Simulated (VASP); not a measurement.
Data:

```
CELL_PARAMETERS angstrom
      0.00000     2.35785     2.35785
      2.35785     0.00000     2.35785
      2.35785     2.35785     0.00000
ATOMIC_POSITIONS crystal
  Cd 0.00000 0.00000 0.00000
  O  0.50000 0.50000 0.50000
```

All values below come from SCAN meta-GGA, VASP's PBE PAW potentials (set 64) (plane waves; VASP). Run with 520 eV cut-off, 15×15×15 Γ-centred mesh, tetrahedra with Blöchl corrections, potentials Cd O.

Question: Give the energies of bands 2 to 10 at the high-symmetry points, in eV from the Fermi level.

Answer: 
| band | Γ | X | U | L | W |
|---|---|---|---|---|---|
| 2 | -6.82 | -7.25 | -7.22 | -7.70 | -7.01 |
| 3 | -6.82 | -6.26 | -6.81 | -7.41 | -6.93 |
| 4 | -6.82 | -6.15 | -6.63 | -7.41 | -6.92 |
| 5 | -6.52 | -6.15 | -6.24 | -6.29 | -6.15 |
| 6 | -6.52 | -5.87 | -6.14 | -6.29 | -5.96 |
| 7 | -1.30 | -4.25 | -3.36 | -3.79 | -2.95 |
| 8 | -1.30 | -2.27 | -2.82 | 0.02 | -2.95 |
| 9 | -1.30 | -2.27 | -1.23 | 0.02 | -1.80 |
| 10 | -0.02 | 4.42 | 5.98 | 5.02 | 6.54 |

It has no gap at this level: it comes out as a metal or semimetal.

The compound is CdO in the rock salt structure. It was relaxed first.
